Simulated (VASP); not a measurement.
OSZICAR of a VASP run on CaMnF₆ (space group R-3):

File OSZICAR:
```
       N       E                     dE             d eps       ncg     rms          rms(c)
DAV:   1     0.664183030625E+03    0.66418E+03   -0.31945E+04  1024   0.136E+03
DAV:   2    -0.312770035162E+00   -0.66450E+03   -0.63740E+03  1180   0.427E+02
DAV:   3    -0.551860618297E+02   -0.54873E+02   -0.54565E+02  1225   0.135E+02
DAV:   4    -0.565572299765E+02   -0.13712E+01   -0.13675E+01  1564   0.182E+01
DAV:   5    -0.565992155229E+02   -0.41986E-01   -0.41979E-01  1271   0.208E+00    0.354E+01
DAV:   6    -0.483184652975E+02    0.82808E+01   -0.50594E+01  1160   0.617E+01    0.247E+01
DAV:   7    -0.477287516577E+02    0.58971E+00   -0.13149E+01  1057   0.487E+01    0.168E+01
DAV:   8    -0.473381796177E+02    0.39057E+00   -0.13731E+00  1142   0.101E+01    0.734E+00
DAV:   9    -0.473985130929E+02   -0.60333E-01   -0.46594E-01  1036   0.955E+00    0.346E+00
DAV:  10    -0.473168612902E+02    0.81652E-01   -0.20710E-01  1068   0.575E+00    0.685E-01
DAV:  11    -0.473158430955E+02    0.10182E-02   -0.23854E-02  1190   0.122E+00    0.240E-01
DAV:  12    -0.473164227658E+02   -0.57967E-03   -0.47090E-03  1243   0.397E-01    0.186E-01
DAV:  13    -0.473164926661E+02   -0.69900E-04   -0.43206E-04  1432   0.229E-01    0.529E-02
DAV:  14    -0.473166027982E+02   -0.11013E-03   -0.11372E-04  1130   0.606E-02    0.337E-02
DAV:  15    -0.473166221414E+02   -0.19343E-04   -0.32983E-05  1140   0.638E-02    0.117E-02
DAV:  16    -0.473166278011E+02   -0.56596E-05   -0.86536E-06  1003   0.206E-02    0.402E-03
DAV:  17    -0.473166283467E+02   -0.54564E-06   -0.14561E-06   890   0.950E-03
   1 F= -.47316628E+02 E0= -.47316628E+02  d E =-.182785E-16  mag=     3.0000
```

Q: Which electronic solver shows in the log?

A: It is blocked Davidson (ALGO = Normal, or the opening steps of other solvers). The INCAR had ALGO = Normal.

Q: How was spin treated?

A: Collinear spin (ISPIN = 2): the summary line carries one mag value, 3.00 μB in the cell.

Q: Can the final energy be trusted as converged?

A: The run converged. It stopped with EDIFF = 1E-6, NELM = 100 (PBEsol GGA, plane waves, VASP's PBE PAW potentials (set 64)).  The run has a spin-polarised start. Other spin orders were not tried in this run.

The structure comes from a computed database's CaMnF6 entry (R-3); how it stands against other phases isn't given here. The cell was not relaxed at this level. The k-mesh is coarse (spacing up to 0.48 per Å, 2π included), so the numbers may not be converged in it.
